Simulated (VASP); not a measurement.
# ZrSb2 (Fm-3m) in VASP: notebook, part 2 of 2

VASP 6.6.1. The steps go on from the part before.

**4. Single point, r2SCAN**

Input file POSCAR:

```
ZrSb2
1.0
    0.0000000000      3.2782230091      3.2782230091
    3.2782230091      0.0000000000      3.2782230091
    3.2782230091      3.2782230091      0.0000000000
Zr Sb
1 2
Direct
    0.0000000000      0.0000000000      0.0000000000
    0.2500000000      0.2500000000      0.2500000000
    0.7500000000      0.7500000000      0.7500000000
```

Input file INCAR.step1:

```
PREC     = Accurate       # precision mode
ENCUT    = 520            # plane-wave cutoff, eV
ISMEAR   = 0              # smearing method
SIGMA    = 0.1            # smearing width, eV
LREAL    = F              # projectors in reciprocal space
LASPH    = T              # aspherical terms in the spheres
NELM     = 60             # most SCF steps
NBANDS   = 18             # bands
GGA      = PE             # functional
ALGO     = Normal         # electronic algorithm
EDIFF    = 1E-4           # SCF threshold, eV
LWAVE    = T              # write WAVECAR
LCHARG   = F              # write CHGCAR
```

Input file INCAR.step2:

```
PREC     = Accurate       # precision mode
ENCUT    = 520            # plane-wave cutoff, eV
EDIFF    = 1E-6           # SCF threshold, eV
ISMEAR   = 0              # smearing method
SIGMA    = 0.1            # smearing width, eV
LREAL    = F              # projectors in reciprocal space
LASPH    = T              # aspherical terms in the spheres
NELM     = 60             # most SCF steps
ALGO     = Normal         # electronic algorithm
ISIF     = 2              # what is computed and relaxed
LWAVE    = F              # write WAVECAR
LCHARG   = F              # write CHGCAR
METAGGA  = R2SCAN         # meta-GGA
LMIXTAU  = T            
NBANDS   = 18             # bands
ISTART   = 1
```

Input file KPOINTS:

```
Automatic mesh
0
Gamma
  6 6 6
```

Potentials or basis: VASP PAW PBE potentials, release 64 (Zr_sv, Sb).

Launch:

```
> cat potpaw_PBE.64/Zr_sv/POTCAR potpaw_PBE.64/Sb/POTCAR > POTCAR
> cp INCAR.step1 INCAR
> mpirun -np 1 vasp_std > vasp.out
> cp INCAR.step2 INCAR
> mpirun -np 1 vasp_std > vasp.out
```

OUTCAR:

```text
PREC = Accurate
   ENCUT = 520
   EDIFF = 1E-6
   ISMEAR = 0
   LREAL = F
   LASPH = T
   NELM = 60
   ISIF = 2
   METAGGA = R2SCAN
   ISTART = 1

 ion  position               nearest neighbor table
   1  0.000  0.000  0.000-   3 2.84   3 2.84   3 2.84   2 2.84   3 2.84   2 2.84   2 2.84   2 2.84

   2  0.250  0.250  0.250-   1 2.84   1 2.84   1 2.84   1 2.84   3 3.28   3 3.28   3 3.28   3 3.28
                             3 3.28   3 3.28
   3  0.750  0.750  0.750-   1 2.84   1 2.84   1 2.84   1 2.84   2 3.28   2 3.28   2 3.28   2 3.28
                             2 3.28   2 3.28

  LATTYP: Found a face centered cubic cell.
 ALAT       =     6.5564460182

  Lattice vectors:

 A1 = (   0.0000000000,   3.2782230091,   3.2782230091)
 A2 = (   3.2782230091,   0.0000000000,   3.2782230091)
 A3 = (   3.2782230091,   3.2782230091,   0.0000000000)

Analysis of symmetry for initial positions (statically):
=====================================================================
 Subroutine PRICEL returns:
 Original cell was already a primitive cell.

 Routine SETGRP: Setting up the symmetry group for a
 face centered cubic supercell.

 Subroutine GETGRP returns: Found 48 space group operations
 (whereof 48 operations were pure point group operations)
 out of a pool of 48 trial point group operations.

The static configuration has the point symmetry O_h .

Analysis of symmetry for dynamics (positions and initial velocities):
=====================================================================
 Subroutine PRICEL returns:
 Original cell was already a primitive cell.

 Routine SETGRP: Setting up the symmetry group for a
 face centered cubic supercell.

 Subroutine GETGRP returns: Found 48 space group operations
 (whereof 48 operations were pure point group operations)
 out of a pool of 48 trial point group operations.

[... 109 lines left out ...]
   EFERMI_NEDOS =   21; number of points for ismear=-14 and -15
   IALGO  =     38    algorithm
   IMIX   =      4    mixing-type and parameters
     AMIX     =   0.40;   BMIX     =  1.00
     AMIX_MAG =   1.60;   BMIX_MAG =  1.00
  volume/ion in A,a.u.               =      23.49       158.50
  Fermi-wavevector in a.u.,A,eV,Ry     =   1.110624  2.098776 16.782605  1.233487
  Thomas-Fermi vector in A             =   2.247178
   LORBIT       =      0    0 simple, 1 ext, 2 COOP (PROOUT), +10 PAW based schemes
   METAGGA = R2SCAN    functional components
   LHFCALC =     F    Hartree Fock is set to
   AEXX    =    0.0000 exact exchange contribution
   IVDW    =     0    specifies the selected vdW correction
   LEPSILON=     F    determine dielectric tensor
   LRPA    =     F    only Hartree local field effects (RPA)
 non-spin polarized calculation
 Gauss-broadening in eV      SIGMA  =   0.10
  energy-cutoff  :      520.00
  volume of cell :       70.46
 maximum number of plane-waves:      1917
 NGX is ok and might be reduce to    36
   NGX = 17   NGY = 17   NGZ = 17

 number of electron      22.0000000 magnetization

 Free energy of the ion-electron system (eV)
  ---------------------------------------------------
  ext. energy  EPLUGINS =         0.00000000
  ---------------------------------------------------
  free energy    TOTEN  =       -73.84887612 eV

  energy without entropy =      -73.83156177  energy(sigma->0) =      -73.84021895

 E-fermi :   9.7277     XC(G=0): -11.2762

 val. band max:        9.6965632396   @ k =   0.5000   0.3333   0.1667
 cond. band min:       9.7886111323   @ k =   0.3333   0.3333   0.0000
 fundamental gap:      0.0920478926
 Fermi energy:         9.7276994198

 k-point     1 :       0.0000    0.0000    0.0000
  band No.  band energies     occupation
      1     -40.8570      2.00000
      2     -18.3449      2.00000
      3     -18.3449      2.00000
      4     -18.3449      2.00000
      5      -3.2429      2.00000
      6       3.4050      2.00000
[... 313 lines left out ...]
      5      -0.5167      2.00000
      6      -0.0106      2.00000
[... 10 lines left out ...]
     17      15.5409      0.00000
     18      17.1127      0.00000

------------------------ aborting loop because EDIFF is reached ----------------------------------------

  FORCE on cell =-STRESS in cart. coord.  units (eV):
  Direction    XX          YY          ZZ          XY          YZ          ZX
  --------------------------------------------------------------------------------------
  -------------------------------------------------------------------------------------
  Total        9.3920482      9.3920482      9.3920482      0.0000000      0.0000000      0.0000000
  in kB      213.5627071    213.5627071    213.5627071      0.0000000      0.0000000      0.0000000
  external PRESSURE =     213.5627071 kB  Pullay stress =       0.0000000 kB

 VOLUME and BASIS-vectors are now :
 -----------------------------------------------------------------------------
  energy-cutoff  :      520.00
  volume of cell :       70.46
      direct lattice vectors                 reciprocal lattice vectors
     0.000000000  3.278223009  3.278223009    -0.152521655  0.152521655  0.152521655
     3.278223009  0.000000000  3.278223009     0.152521655 -0.152521655  0.152521655
     3.278223009  3.278223009  0.000000000     0.152521655  0.152521655 -0.152521655

 POSITION                                       TOTAL-FORCE (eV/Angst)
 -----------------------------------------------------------------------------------
      0.00000      0.00000      0.00000         0.000000     -0.000000      0.000000
      1.63911      1.63911      1.63911        -0.000000     -0.000000     -0.000000
      4.91733      4.91733      4.91733         0.000000      0.000000      0.000000
 -----------------------------------------------------------------------------------
    total drift:                               -0.000000      0.000000      0.000000

  FREE ENERGIE OF THE ION-ELECTRON SYSTEM (eV)
  ---------------------------------------------------
  free  energy   TOTEN  =       -73.8488761228 eV

  energy  without entropy=      -73.8315617711  energy(sigma->0) =      -73.84021895
```

Wall time 2.2 min (1 thread of Oxide Virtual Turin-like, shared host); peak memory 0.19 GiB.

Results:

```yaml
Free_energy: -73.8489 eV
Pressure: 21.4 GPa
Band_gap_on_the_k_mesh: zero (bands 11 and 12 overlap by 1.53 eV)
```

Levels at points of the mesh, in eV from the Fermi level:
| k point | band 7 | band 8 | band 9 | band 10 | band 11 | band 12 | band 13 | band 14 | band 15 | band 16 |
| --- | --- | --- | --- | --- | --- | --- | --- | --- | --- | --- |
| (0.00, 0.00, 0.00) | -4.74 | -4.74 | -4.74 | 0.29 | 0.29 | 1.77 | 1.77 | 1.77 | 4.42 | 4.42 |
| (0.50, 0.00, 0.00) | -3.75 | -3.75 | -2.00 | -1.47 | -1.47 | -1.05 | 0.72 | 0.72 | 4.02 | 5.97 |
| (0.50, 0.50, 0.00) | -6.55 | -4.06 | -4.06 | -0.73 | -0.73 | 0.10 | 1.20 | 3.98 | 4.68 | 5.73 |

Caveat: the cell stands under pressure; the PAW data sets were made with another functional, which shifts forces and pressure a little; spin-orbit coupling is left out, which moves the levels of the heavy elements.

**5. Relaxation of cell and atoms, r2SCAN**

POSCAR is that of step 4.

Input file INCAR.step1:

```
SYSTEM = ZrSb2
PREC = Accurate
ENCUT = 600
ISMEAR = 0
SIGMA = 0.1
LREAL = .FALSE.
LASPH = .TRUE.
NELM = 100
GGA = PE
ALGO = Normal
EDIFF = 1E-4
LWAVE = .TRUE.
LCHARG = .FALSE.
```

Input file INCAR.step2:

```
SYSTEM = ZrSb2
PREC = Accurate
ENCUT = 600
EDIFF = 1E-6
ISMEAR = 0
SIGMA = 0.1
LREAL = .FALSE.
LASPH = .TRUE.
NELM = 100
ALGO = Normal
ISIF = 3
LWAVE = .FALSE.
LCHARG = .FALSE.
METAGGA = R2SCAN
LMIXTAU = .TRUE.
IBRION = 2
NSW = 90
EDIFFG = -0.04
ISTART = 1
```

Input file KPOINTS:

```
regular mesh
0
G
  4 4 4
  0 0 0
```

Potentials or basis: VASP PAW PBE potentials, release 64 (Zr_sv, Sb).

Launch:

```
> cat potpaw_PBE.64/Zr_sv/POTCAR potpaw_PBE.64/Sb/POTCAR > POTCAR
> cp INCAR.step1 INCAR
> mpirun -np 1 vasp_std > vasp.out
> cp INCAR.step2 INCAR
> mpirun -np 1 vasp_std > vasp.out
```

OUTCAR:

```text
SYSTEM = ZrSb2
   PREC = Accurate
   ENCUT = 600
   EDIFF = 1E-6
   ISMEAR = 0
   LREAL = .FALSE.
   LASPH = .TRUE.
   NELM = 100
   ISIF = 3
   METAGGA = R2SCAN
   IBRION = 2
   NSW = 90
   EDIFFG = -0.04
   ISTART = 1

 ion  position               nearest neighbor table
   1  0.000  0.000  0.000-   3 2.84   3 2.84   3 2.84   2 2.84   3 2.84   2 2.84   2 2.84   2 2.84

   2  0.250  0.250  0.250-   1 2.84   1 2.84   1 2.84   1 2.84   3 3.28   3 3.28   3 3.28   3 3.28
                             3 3.28   3 3.28
   3  0.750  0.750  0.750-   1 2.84   1 2.84   1 2.84   1 2.84   2 3.28   2 3.28   2 3.28   2 3.28
                             2 3.28   2 3.28

  LATTYP: Found a face centered cubic cell.
 ALAT       =     6.5564460182

  Lattice vectors:

 A1 = (   0.0000000000,   3.2782230091,   3.2782230091)
 A2 = (   3.2782230091,   0.0000000000,   3.2782230091)
 A3 = (   3.2782230091,   3.2782230091,   0.0000000000)

Analysis of symmetry for initial positions (statically):
=====================================================================
 Subroutine PRICEL returns:
 Original cell was already a primitive cell.

 Routine SETGRP: Setting up the symmetry group for a
 face centered cubic supercell.

 Subroutine GETGRP returns: Found 48 space group operations
 (whereof 48 operations were pure point group operations)
 out of a pool of 48 trial point group operations.

The static configuration has the point symmetry O_h .

Analysis of symmetry for dynamics (positions and initial velocities):
[... 182 lines left out ...]

 number of electron      22.0000000 magnetization

 E-fermi :   4.5437     XC(G=0):  -9.3328

 val. band max:        4.4645169514   @ k =   0.2500   0.0000   0.0000
 cond. band min:       5.0495805354   @ k =  -0.2500   0.2500   0.0000
 fundamental gap:      0.5850635840
 Fermi energy:         4.5437266886

 k-point     1 :       0.0000    0.0000    0.0000
  band No.  band energies     occupation
      1     -46.9865      2.00000
      2     -24.2322      2.00000
      3     -24.2322      2.00000
      4     -24.2322      2.00000
      5      -5.5747      2.00000
      6      -2.3316      2.00000
      7       1.9154      2.00000
      8       1.9154      2.00000
      9       1.9154      2.00000
     10       5.5411      0.00000
     11       5.5411      0.00000
     12       5.8840      0.00000
     13       5.8840      0.00000
     14       5.8840      0.00000
[... 198 lines left out ...]
--------------------------------------- Ionic step        4  -------------------------------------------

 number of electron      22.0000000 magnetization

 Free energy of the ion-electron system (eV)
  ---------------------------------------------------
  ext. energy  EPLUGINS =         0.00000000
  ---------------------------------------------------
  free energy    TOTEN  =       -74.82636362 eV

  energy without entropy =      -74.81670053  energy(sigma->0) =      -74.82153207

 E-fermi :   6.9856     XC(G=0): -10.3335

 val. band max:        6.9551434211   @ k =  -0.2500   0.2500   0.0000
 cond. band min:       7.4959039181   @ k =   0.5000   0.5000   0.0000
 fundamental gap:      0.5407604970
 Fermi energy:         6.9856480865

 k-point     1 :       0.0000    0.0000    0.0000
  band No.  band energies     occupation
      1     -43.9683      2.00000
      2     -21.3131      2.00000
      3     -21.3131      2.00000
      4     -21.3131      2.00000
      5      -4.4350      2.00000
      6       0.4236      2.00000
      7       3.4044      2.00000
      8       3.4044      2.00000
      9       3.4044      2.00000
     10       7.7718      0.00000
     11       7.7718      0.00000
     12       8.6245      0.00000
     13       8.6245      0.00000
     14       8.6245      0.00000
[... 155 lines left out ...]
  FREE ENERGIE OF THE ION-ELECTRON SYSTEM (eV)
  ---------------------------------------------------
  free  energy   TOTEN  =       -74.8263636181 eV

  energy  without entropy=      -74.8167005302  energy(sigma->0) =      -74.82153207

 reached required accuracy - stopping structural energy minimisation
```

Run time: 6.9 min. Hardware: 1 thread of Oxide Virtual Turin-like, shared host; peak memory 0.23 GiB.

Results:

```
Free energy                           : -74.8264 eV
Relaxed volume                        : 28.62 Å³/atom
Relaxed cell                          : a = 4.952 Å, b = 4.952 Å, c = 4.952 Å, α = 60.00°, β = 60.00°, γ = 60.00°
Space group after relaxing (to 0.1 Å) : Fm-3m (No. 225)
Energy gained by relaxing             : 288.0 meV/atom
Ionic steps                           : 4
Pressure after relaxing               : -0.1 GPa
Band gap on the k mesh                : zero (bands 11 and 12 overlap by 1.54 eV)
```

Step by step:
```tsv
step	energy change (eV)	largest force (eV/Å)	pressure (GPa)	volume (Å³)
1	0.0000	0.0000	21.40	70.46
2	-0.0294	0.0000	-9.95	107.53
3	-0.8629	0.0000	-0.54	86.38
4	-0.8640	0.0000	-0.12	85.87
```

Final structure:
```
Zr Sb
1.0
     0.00000    3.50159    3.50159
     3.50159    0.00000    3.50159
     3.50159    3.50159    0.00000
Zr Sb
1 2
Direct
  0.00000 0.00000 0.00000
  0.25000 0.25000 0.25000
  0.75000 0.75000 0.75000
```

Caveat: the k points lie up to 0.39 Å⁻¹ apart in the final cell, too coarse for converged energies and pressures of a metal; the volume moved by over 15 % at a fixed basis, so the end points are rough; the PAW data sets were made with another functional, which shifts forces and pressure a little; spin-orbit coupling is left out, which moves the levels of the heavy elements.

**6. Single point, r2SCAN**

This run uses another cell than the first one, of 28.69 Å³/atom.

Input file POSCAR:

```
ZrSb2
1.0
    0.0000000000      3.5044006042      3.5044006042
    3.5044006042      0.0000000000      3.5044006042
    3.5044006042      3.5044006042      0.0000000000
Zr Sb
1 2
Direct
    0.0000000000      0.0000000000      0.0000000000
    0.2500000000      0.2500000000      0.2500000000
    0.7500000000      0.7500000000      0.7500000000
```

Input file INCAR.step1:

```
SYSTEM = ZrSb2
  PREC = Accurate
  ENCUT = 520
  ISMEAR = 0
  SIGMA = 0.1
  LREAL = .False.
  LASPH = .True.
  NELM = 60
  NBANDS = 18
  GGA = PE
  ALGO = Normal
  EDIFF = 1E-4
  LWAVE = .True.
  LCHARG = .False.
```

Input file INCAR.step2:

```
SYSTEM = ZrSb2
  PREC = Accurate
  ENCUT = 520
  EDIFF = 1E-7
  ISMEAR = 0
  SIGMA = 0.1
  LREAL = .False.
  LASPH = .True.
  NELM = 60
  ALGO = Normal
  ISIF = 2
  LWAVE = .False.
  LCHARG = .True.
  METAGGA = R2SCAN
  LMIXTAU = .True.
  LELF = .True.
  LVHAR = .True.
  NBANDS = 18
  ISTART = 1
```

Input file KPOINTS:

```
Automatic mesh
0
Gamma
  12 12 12
  0 0 0
```

Potentials or basis: VASP PAW PBE potentials, release 64 (Zr_sv, Sb).

Launch:

```
> cat potpaw_PBE.64/Zr_sv/POTCAR potpaw_PBE.64/Sb/POTCAR > POTCAR
> cp INCAR.step1 INCAR
> mpirun -np 1 vasp_std > vasp.out
> cp INCAR.step2 INCAR
> mpirun -np 1 vasp_std > vasp.out
```

Run time: 9.2 min. Hardware: 1 thread of Oxide Virtual Turin-like, shared host; peak memory 0.29 GiB.

Results (log left out):

* Free energy: -74.7599 eV
* Pressure: 0.0 GPa
* Band gap on the k mesh: zero (bands 11 and 12 overlap by 1.79 eV)

Levels at points of the mesh, in eV from the Fermi level:
| k point | band 7 | band 8 | band 9 | band 10 | band 11 | band 12 | band 13 | band 14 | band 15 | band 16 |
| --- | --- | --- | --- | --- | --- | --- | --- | --- | --- | --- |
| (0.00, 0.00, 0.00) | -3.71 | -3.71 | -3.71 | 0.67 | 0.67 | 1.50 | 1.50 | 1.50 | 4.25 | 4.25 |
| (0.50, 0.00, 0.00) | -2.85 | -2.85 | -1.89 | -1.21 | -1.21 | -0.89 | 0.95 | 0.95 | 2.92 | 4.91 |
| (0.50, 0.50, 0.00) | -5.30 | -3.31 | -3.31 | -0.47 | -0.47 | 0.39 | 1.37 | 2.93 | 3.72 | 5.17 |

Caveat: the PAW data sets were made with another functional, which shifts forces and pressure a little; spin-orbit coupling is left out, which moves the levels of the heavy elements.

**7. Overview**

| task | cell | k mesh | cutoff (eV) | gap on the mesh (eV) | pressure (GPa) |
| --- | --- | --- | --- | --- | --- |
| relaxation of cell and atoms | relaxed from a = 4.636 Å, angles 60.0°, 3 atoms | 4 × 4 × 4 | 600 | none | -0.1 |
| single point | a = 4.946 Å, angles 60.0°, 3 atoms | 4 × 4 × 4 | 520 | none | 0.1 |
| single point | a = 4.636 Å, angles 60.0°, 3 atoms | 6 × 6 × 6 | 520 | none | 21.4 |
| single point | a = 4.956 Å, angles 60.0°, 3 atoms | 12 × 12 × 12 | 520 | none | 0.0 |

Alike in all rows: level r2SCAN; potentials or basis VASP PAW PBE potentials, release 64 (Zr_sv, Sb); no spin polarisation; smearing gaussian 0.1 eV.

Caveats: some runs use coarse meshes; the PAW data sets were made with another functional, which shifts forces and pressure a little; spin-orbit coupling is left out, which moves the levels of the heavy elements; the volume moved by over 15 % at a fixed basis, so the end points are rough (at least some runs); the cell stands under pressure (at least some runs).

Total energies depend on the potentials used, so only differences within one code and one set of settings carry meaning.

The gap in the log of VASP goes by the Fermi energy; the results here count the filled bands.